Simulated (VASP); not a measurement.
# RbLuS2 in VASP: a series of runs

The runs below take RbLuS2 through single point, relaxation of shape and atoms at fixed volume, with PBEsol.

Program: VASP 6.6.1. These are calculated values, not measurements. Logs are shortened: lines on timing, memory, paths and dates and some standing lists are left out, and cuts for length are marked.

## (1) The cell of the first run

Symmetry: R-3m, No. 166, trigonal system. Conventional cell: a = 3.932 Å, b = 3.932 Å, c = 22.634 Å, α = 90.00°, β = 90.00°, γ = 120.00°. Rb (site symmetry -3m) has 6 S at 3.26 Å and 6 Rb at 3.93 Å within 4.3 Å. Within 3.5 Å of Lu (site symmetry -3m) lie 6 S at 2.69 Å. S (site symmetry 3m) has 3 Lu at 2.69 Å and 3 Rb at 3.26 Å within 3.5 Å.

## (2) Single point, PBEsol

Input file INCAR:

```
PREC     = Accurate       # precision mode
ENCUT    = 520            # plane-wave cutoff, eV
EDIFF    = 1E-7           # SCF threshold, eV
ISMEAR   = 0              # smearing method
SIGMA    = 0.05           # smearing width, eV
LREAL    = F              # projectors in reciprocal space
LASPH    = T              # aspherical terms in the spheres
NELM     = 100            # most SCF steps
ALGO     = Normal         # electronic algorithm
ISIF     = 2              # what is computed and relaxed
LWAVE    = F              # write WAVECAR
LCHARG   = F              # write CHGCAR
GGA      = PS             # functional
NBANDS   = 31             # bands
```

Input file KPOINTS:

```
regular mesh
0
Gamma
  10 10 10
```

Input file POSCAR:

```
RbLuS2
1.0
    1.9660236286      1.1350842712      7.5447431424
   -1.9660236286      1.1350842712      7.5447431424
    0.0000000000     -2.2701685423      7.5447431424
Rb Lu S
1 1 2
Direct
    0.5000000000      0.5000000000      0.5000000000
    0.0000000000      0.0000000000      0.0000000000
    0.2697459636      0.2697459636      0.2697459636
    0.7302540364      0.7302540364      0.7302540364
```

Potentials or basis: VASP PAW PBE potentials, release 64 (Rb_sv, Lu, S).

Command:

```
$ cat potpaw_PBE.64/Rb_sv/POTCAR potpaw_PBE.64/Lu/POTCAR potpaw_PBE.64/S/POTCAR > POTCAR
$ mpirun -np 1 vasp_std > vasp.out
```

OUTCAR:

```text
PREC = Accurate
   ENCUT = 520
   EDIFF = 1E-7
   ISMEAR = 0
   LREAL = F
   LASPH = T
   NELM = 100
   ISIF = 2
   GGA = PS

 ion  position               nearest neighbor table
   1  0.500  0.500  0.500-   3 3.26   4 3.26   3 3.26   3 3.26   4 3.26   4 3.26   2 4.40   2 4.40
                             2 4.40   2 4.40   2 4.40   2 4.40
   2  0.000  0.000  0.000-   4 2.69   3 2.69   4 2.69   4 2.69   3 2.69   3 2.69   1 4.40   1 4.40
                             1 4.40   1 4.40   1 4.40   1 4.40
   3  0.270  0.270  0.270-   2 2.69   2 2.69   2 2.69   1 3.26   1 3.26   1 3.26
   4  0.730  0.730  0.730-   2 2.69   2 2.69   2 2.69   1 3.26   1 3.26   1 3.26

  LATTYP: Found a trigonal (rhomboedric) cell.
 ALAT       =     7.8788840768
 COS(alpha) =     0.8754688380

  Lattice vectors:

 A1 = (   1.9660236286,   1.1350842712,   7.5447431424)
 A2 = (  -1.9660236286,   1.1350842712,   7.5447431424)
 A3 = (   0.0000000000,  -2.2701685423,   7.5447431424)

Analysis of symmetry for initial positions (statically):
=====================================================================
 Subroutine PRICEL returns:
 Original cell was already a primitive cell.

 Routine SETGRP: Setting up the symmetry group for a
 trigonal (rhombohedral) supercell.

 Subroutine GETGRP returns: Found 12 space group operations
 (whereof 12 operations were pure point group operations)
 out of a pool of 12 trial point group operations.

The static configuration has the point symmetry D_3d.

Analysis of symmetry for dynamics (positions and initial velocities):
=====================================================================
 Subroutine PRICEL returns:
 Original cell was already a primitive cell.

 Routine SETGRP: Setting up the symmetry group for a
 trigonal (rhombohedral) supercell.

 Subroutine GETGRP returns: Found 12 space group operations
 (whereof 12 operations were pure point group operations)
 out of a pool of 12 trial point group operations.

The dynamic configuration has the point symmetry D_3d.

 Subroutine INISYM returns: Found 12 space group operations
 (whereof 12 operations are pure point group operations),
 and found     1 'primitive' translations

----------------------------------------------------------------------------------------

                                     Primitive cell

  volume of cell :     101.0212

  direct lattice vectors                    reciprocal lattice vectors
     1.966023629  1.135084271  7.544743142     0.254320443  0.146831976  0.044180872
    -1.966023629  1.135084271  7.544743142    -0.254320443  0.146831976  0.044180872
     0.000000000 -2.270168542  7.544743142     0.000000000 -0.293663952  0.044180872

  length of vectors
     7.878884077  7.878884077  7.878884077     0.296968797  0.296968797  0.296968797

  position of ions in fractional coordinates (direct lattice)
     0.500000000  0.500000000  0.500000000
     0.000000000  0.000000000  0.000000000
     0.269745964  0.269745964  0.269745964
     0.730254036  0.730254036  0.730254036

  ion indices of the primitive-cell ions
   primitive index   ion index
                 1           1
                 2           2
                 3           3
                 4           4

----------------------------------------------------------------------------------------

 KPOINTS: regular mesh

Automatic generation of k-mesh.
 Grid dimensions read from file:
 generate k-points for:   10   10   10

 Generating k-lattice:

  Cartesian coordinates                     Fractional coordinates (reciprocal lattice)
     0.025432044  0.014683198  0.004418087     0.100000000 -0.000000000 -0.000000000
    -0.025432044  0.014683198  0.004418087    -0.000000000  0.100000000 -0.000000000
     0.000000000 -0.029366395  0.004418087    -0.000000000 -0.000000000  0.100000000

  Length of vectors
     0.029696880  0.029696880  0.029696880

  Shift w.r.t. Gamma in fractional coordinates (k-lattice)
     0.000000000  0.000000000  0.000000000

 Subroutine IBZKPT returns following result:
[... 43 lines left out ...]
   NGX = 29   NGY = 29   NGZ = 29

 number of electron      46.0000000 magnetization

 Free energy of the ion-electron system (eV)
  ---------------------------------------------------
  ext. energy  EPLUGINS =         0.00000000
  ---------------------------------------------------
  free energy    TOTEN  =       -22.12305928 eV

  energy without entropy =      -22.12305928  energy(sigma->0) =      -22.12305928

 E-fermi :   2.3272     XC(G=0):  -9.5913

 val. band max:        1.9574588486   @ k =   0.0000   0.0000   0.0000
 cond. band min:       4.0242096215   @ k =   0.5000   0.5000   0.0000
 fundamental gap:      2.0667507730
 Fermi energy:         2.3272089055

 k-point     1 :       0.0000    0.0000    0.0000
  band No.  band energies     occupation
      1     -52.9659      2.00000
      2     -24.0263      2.00000
      3     -23.7124      2.00000
      4     -23.5956      2.00000
      5     -23.5956      2.00000
      6      -9.8975      2.00000
[... 23 lines left out ...]
     30       7.6293      0.00000
     31       8.3977      0.00000

 k-point     2 :       0.1000    0.0000    0.0000
  band No.  band energies     occupation
      1     -52.9656      2.00000
      2     -24.0195      2.00000
      3     -23.7095      2.00000
      4     -23.6093      2.00000
      5     -23.5985      2.00000
      6      -9.8363      2.00000
[... 23 lines left out ...]
     30       8.2465      0.00000
     31       8.5083      0.00000

 k-point     3 :       0.2000    0.0000    0.0000
  band No.  band energies     occupation
      1     -52.9647      2.00000
      2     -24.0016      2.00000
      3     -23.7021      2.00000
      4     -23.6451      2.00000
      5     -23.6063      2.00000
      6      -9.6698      2.00000
[... 23 lines left out ...]
     30       7.9356      0.00000
     31       9.1606      0.00000

 k-point     4 :       0.3000    0.0000    0.0000
  band No.  band energies     occupation
      1     -52.9637      2.00000
      2     -23.9794      2.00000
      3     -23.6954      2.00000
      4     -23.6861      2.00000
      5     -23.6159      2.00000
      6      -9.4915      2.00000
[... 635 lines left out ...]
     30       8.7975      0.00000
     31       8.8723      0.00000

 k-point    23 :       0.3000    0.3000    0.0000
  band No.  band energies     occupation
      1     -52.9637      2.00000
      2     -23.9793      2.00000
      3     -23.6951      2.00000
      4     -23.6864      2.00000
      5     -23.6159      2.00000
      6      -9.5667      2.00000
[... 23 lines left out ...]
     30       8.5668      0.00000
     31       8.7457      0.00000

 k-point    24 :       0.4000    0.3000    0.0000
  band No.  band energies     occupation
      1     -52.9631      2.00000
      2     -23.9666      2.00000
      3     -23.7080      2.00000
      4     -23.6867      2.00000
      5     -23.6273      2.00000
      6      -9.4384      2.00000
[... 23 lines left out ...]
     30       8.7377      0.00000
     31       8.9912      0.00000

 [... further k-points ...]
[... 5 lines left out ...]
  --------------------------------------------------------------------------------------
  -------------------------------------------------------------------------------------
  Total        0.1085994      0.1085994      0.1001394      0.0000000      0.0000000      0.0000000
  in kB        1.7223666      1.7223666      1.5881914      0.0000000      0.0000000      0.0000000
  external PRESSURE =       1.6776415 kB  Pullay stress =       0.0000000 kB

 VOLUME and BASIS-vectors are now :
 -----------------------------------------------------------------------------
  energy-cutoff  :      520.00
  volume of cell :      101.02
      direct lattice vectors                 reciprocal lattice vectors
     1.966023629  1.135084271  7.544743142     0.254320443  0.146831976  0.044180872
    -1.966023629  1.135084271  7.544743142    -0.254320443  0.146831976  0.044180872
     0.000000000 -2.270168542  7.544743142     0.000000000 -0.293663952  0.044180872

 POSITION                                       TOTAL-FORCE (eV/Angst)
 -----------------------------------------------------------------------------------
      0.00000      0.00000     11.31711        -0.000000      0.000000      0.000000
      0.00000      0.00000      0.00000         0.000000      0.000000      0.000000
      0.00000      0.00000      6.10549        -0.000000     -0.000000     -0.022243
      0.00000      0.00000     16.52874        -0.000000      0.000000      0.022243
 -----------------------------------------------------------------------------------
    total drift:                                0.000000     -0.000000      0.000000

  FREE ENERGIE OF THE ION-ELECTRON SYSTEM (eV)
  ---------------------------------------------------
  free  energy   TOTEN  =       -22.1230592760 eV

  energy  without entropy=      -22.1230592760  energy(sigma->0) =      -22.12305928
```

It took 19 min on 1 thread of Intel Xeon Platinum 8259CL at 2.50GHz (Skylake/Cascade Lake), shared host; peak memory 0.77 GiB.

What came out:

* Free energy: -22.1231 eV
* Pressure: 0.2 GPa
* Largest force: 0.022 eV/Å
* Band gap on the k mesh: 2.07 eV, indirect (least direct gap 2.91 eV)

Forces in eV/Å, atoms in the order of the input:
```
Rb   0.000  0.000  0.000
Lu   0.000  0.000  0.000
S    0.000  0.000 -0.022
S    0.000  0.000  0.022
```

Caveat: the PAW data sets were made with another functional, which shifts forces and pressure a little; spin-orbit coupling is left out, which moves the levels of the heavy elements.

## (3) Single point, PBEsol (volume scaled by 1.040)

Input file INCAR:

```
SYSTEM = RbLuS2
ALGO = Normal
EDIFF = 1E-7
ENCUT = 520
GGA = PS
ISIF = 2
ISMEAR = 0
LASPH = .True.
LCHARG = .False.
LREAL = .False.
LWAVE = .False.
NBANDS = 31
NELM = 100
PREC = Accurate
SIGMA = 0.05
```

Input file KPOINTS:

```
k-points
0
Gamma
  10 10 10
  0 0 0
```

Input file POSCAR:

```
RbLuS2
1.0
    1.9917883694      1.1499595513      7.6448484470
   -1.9917883694      1.1499595513      7.6448484470
    0.0000000000     -2.2999191025      7.6448484470
Rb Lu S
1 1 2
Direct
    0.5000000000      0.5000000000      0.5000000000
    0.0000000000      0.0000000000      0.0000000000
    0.2707640365      0.2707640365      0.2707640365
    0.7292359635      0.7292359635      0.7292359635
```

Potentials or basis: VASP PAW PBE potentials, release 64 (Rb_sv, Lu, S).

Command:

```
$ cat potpaw_PBE.64/Rb_sv/POTCAR potpaw_PBE.64/Lu/POTCAR potpaw_PBE.64/S/POTCAR > POTCAR
$ mpirun -np 1 vasp_std > vasp.out
```

Run time: 20 min. Hardware: 1 thread of Intel Xeon Platinum 8259CL at 2.50GHz (Skylake/Cascade Lake), shared host; peak memory 0.79 GiB.

Results (log left out):

```yaml
Free_energy: -22.1046 eV
Pressure: -1.6 GPa
Largest_force: 0.022 eV/Å
Band_gap_on_the_k_mesh: 2.18 eV, indirect (least direct gap 2.98 eV)
```

Forces in eV/Å, atoms in the order of the input:
```
Rb   0.000  0.000  0.000
Lu   0.000  0.000  0.000
S    0.000  0.000 -0.022
S    0.000  0.000  0.022
```

Levels at points of the mesh, in eV from the valence-band top:
```csv
k point,band 21,band 22,band 23,band 24,band 25,band 26
"(0.00, 0.00, 0.00)",-0.28,0.00,0.00,2.98,3.59,3.65
"(0.50, 0.00, 0.00)",-1.39,-1.25,-0.95,2.67,4.11,5.11
"(0.50, 0.50, 0.00)",-1.57,-0.84,-0.82,2.18,4.50,5.51
"(0.50, 0.50, 0.50)",-1.11,-0.09,-0.09,3.65,3.71,3.71
```

Caveat: the cell differs from its parent crystal (volume scaled by 1.040); the PAW data sets were made with another functional, which shifts forces and pressure a little; spin-orbit coupling is left out, which moves the levels of the heavy elements. A k mesh can miss the band edges.

## (4) Single point, PBEsol

This run uses another cell than the first one, of 25.76 Å³/atom, 1.020 times its volume.

Input file INCAR:

```
SYSTEM = RbLuS2
PREC = Accurate
ENCUT = 520
EDIFF = 1E-6
ISMEAR = 0
SIGMA = 0.05
LREAL = .FALSE.
LASPH = .TRUE.
NELM = 100
ALGO = Normal
ISIF = 2
LWAVE = .FALSE.
LCHARG = .FALSE.
GGA = PS
NBANDS = 31
```

Input file KPOINTS:

```
Automatic mesh
0
G
  10 10 10
  0 0 0
```

Input file POSCAR:

```
RbLuS2
1.0
    1.9660236286      1.1577859566      7.5447431424
   -1.9660236286      1.1577859566      7.5447431424
    0.0000000000     -2.3155719132      7.5447431424
Rb Lu S
1 1 2
Direct
    0.5000000000      0.5000000000      0.5000000000
    0.0000000000      0.0000000000      0.0000000000
    0.2697459636      0.2697459636      0.2697459636
    0.7302540364      0.7302540364      0.7302540364
```

Command:

```
$ cat potpaw_PBE.64/Rb_sv/POTCAR potpaw_PBE.64/Lu/POTCAR potpaw_PBE.64/S/POTCAR > POTCAR
$ mpirun -np 1 vasp_std > vasp.out
```

It took 33 min on 1 thread of Intel Xeon 6975P-C (Granite Rapids), shared host; peak memory 1.1 GiB.

The run converged. Its results:

- Free energy: -22.1133 eV
- Pressure: -0.9 GPa
- Largest force: 0.075 eV/Å
- Band gap on the k mesh: 2.09 eV, indirect (least direct gap 2.92 eV)

Forces on the atoms (eV/Å):
```
Rb   0.000  0.000  0.000
Lu   0.000  0.000  0.000
S    0.000 -0.023  0.071
S    0.000  0.023 -0.071
```

Stress tensor (GPa, compression positive):
```
-0.40  0.00  0.00
 0.00 -1.78  0.26
 0.00  0.26 -0.52
```

Levels at points of the mesh, in eV from the valence-band top:
```tsv
k point	band 20	band 21	band 22	band 23	band 24	band 25	band 26	band 27
(0.00, 0.00, 0.00)	-1.77	-0.29	-0.08	0.00	3.10	3.50	3.58	3.67
(0.50, 0.00, 0.00)	-1.55	-1.43	-1.30	-1.04	2.60	4.12	5.12	5.65
(0.50, 0.50, 0.00)	-1.74	-1.57	-0.85	-0.80	2.11	4.55	5.50	5.57
(0.00, 0.00, 0.50)	-1.47	-1.41	-1.33	-0.92	2.62	4.15	5.12	5.58
(0.50, 0.00, 0.50)	-1.78	-1.65	-0.91	-0.84	2.09	4.55	5.53	5.53
(0.50, 0.50, 0.50)	-1.72	-1.15	-0.19	-0.10	3.58	3.64	3.74	3.99
```

Caveat: the PAW data sets were made with another functional, which shifts forces and pressure a little; spin-orbit coupling is left out, which moves the levels of the heavy elements. A k mesh can miss the band edges.

## (5) Relaxation of shape and atoms at fixed volume, PBEsol (volume scaled by 1.040)

Input file INCAR:

```
ALGO     = Normal         # electronic algorithm
EDIFF    = 1E-6           # SCF threshold, eV
EDIFFG   = -0.01          # ionic threshold
ENCUT    = 600            # plane-wave cutoff, eV
GGA      = PS             # functional
IBRION   = 2              # ionic algorithm
ISIF     = 4              # what is computed and relaxed
ISMEAR   = 0              # smearing method
LASPH    = T              # aspherical terms in the spheres
LCHARG   = F              # write CHGCAR
LREAL    = F              # projectors in reciprocal space
LWAVE    = F              # write WAVECAR
NELM     = 100            # most SCF steps
NSW      = 60             # ionic steps
PREC     = Accurate       # precision mode
SIGMA    = 0.05           # smearing width, eV
```

Input file KPOINTS:

```
k-points
0
Gamma
  10 10 10
```

Input file POSCAR:

```
RbLuS2
1.0
    1.9920805122      1.1501282200      7.6426063451
   -1.9920805122      1.1501282200      7.6426063451
    0.0000000000     -2.3002564399      7.6426063451
Rb Lu S
1 1 2
Direct
    0.5000000000      0.5000000000      0.5000000000
    0.0000000000      0.0000000000      0.0000000000
    0.2702530718      0.2702530718      0.2702530718
    0.7297469282      0.7297469282      0.7297469282
```

Command:

```
$ cat potpaw_PBE.64/Rb_sv/POTCAR potpaw_PBE.64/Lu/POTCAR potpaw_PBE.64/S/POTCAR > POTCAR
$ mpirun -np 1 vasp_std > vasp.out
```

Wall time 61 min (1 thread of Intel Xeon Platinum 8259CL at 2.50GHz (Skylake/Cascade Lake), shared host); peak memory 0.9 GiB.

Results (log left out):

```
Free energy               : -22.1056 eV
Energy gained by relaxing : 0.2 meV/atom
Ionic steps               : 3
Pressure after relaxing   : -1.6 GPa
Band gap on the k mesh    : 2.18 eV, indirect (least direct gap 2.98 eV)
```

Step by step:
```csv
step,energy change (eV),largest force (eV/Å),pressure (GPa),volume (Å³)
1,0.0000,0.0781,-1.76,105.06
2,-0.0005,0.0450,-1.67,105.06
3,-0.0007,0.0011,-1.59,105.06
```

Final structure:
```yaml
crystal:
  lattice:
    - [1.99215, 1.15017, 7.64204]
    - [-1.99215, 1.15017, 7.64204]
    - [0.00000, -2.30034, 7.64204]
  atoms:
    - { symbol: Rb, position: [0.50000, 0.50000, 0.50000] }
    - { symbol: Lu, position: [0.00000, 0.00000, 0.00000] }
    - { symbol: S, position: [0.27064, 0.27064, 0.27064] }
    - { symbol: S, position: [0.72936, 0.72936, 0.72936] }
```

Levels at points of the mesh, in eV from the valence-band top:
```tsv
k point	band 20	band 21	band 22	band 23	band 24	band 25	band 26	band 27
(0.00, 0.00, 0.00)	-1.75	-0.28	0.00	0.00	2.99	3.58	3.65	3.65
(0.50, 0.00, 0.00)	-1.47	-1.39	-1.25	-0.95	2.67	4.12	5.12	5.62
(0.50, 0.50, 0.00)	-1.69	-1.56	-0.84	-0.82	2.18	4.50	5.52	5.54
(0.50, 0.50, 0.50)	-1.71	-1.11	-0.09	-0.09	3.65	3.71	3.71	3.88
```

Caveat: the cell differs from its parent crystal (volume scaled by 1.040); the PAW data sets were made with another functional, which shifts forces and pressure a little; spin-orbit coupling is left out, which moves the levels of the heavy elements.

## (6) Overview

| task | cell | cutoff (eV) | gap on the mesh (eV) | pressure (GPa) | largest force (eV/Å) |
| --- | --- | --- | --- | --- | --- |
| single point | a = 7.879 Å, angles 28.9°, 4 atoms | 520 | 2.07 | 0.2 | 0.02 |
| single point | a = 7.983 Å, angles 28.9°, 4 atoms | 520 | 2.18 | -1.6 | 0.02 |
| single point | a = 7.882, b = 7.882, c = 7.892 Å, angles 29.3, 29.3, 28.9°, 4 atoms | 520 | 2.09 | -0.9 | 0.07 |
| relaxation of shape and atoms at fixed volume | relaxed from a = 7.981 Å, angles 28.9°, 4 atoms | 600 | 2.18 | -1.6 | - |

Alike in all rows: level PBEsol; potentials or basis VASP PAW PBE potentials, release 64 (Rb_sv, Lu, S); no spin polarisation; k mesh 10 × 10 × 10; smearing gaussian 0.05 eV.

Caveats: the PAW data sets were made with another functional, which shifts forces and pressure a little; spin-orbit coupling is left out, which moves the levels of the heavy elements.

Total energies depend on the potentials used, so only differences within one code and one set of settings carry meaning.
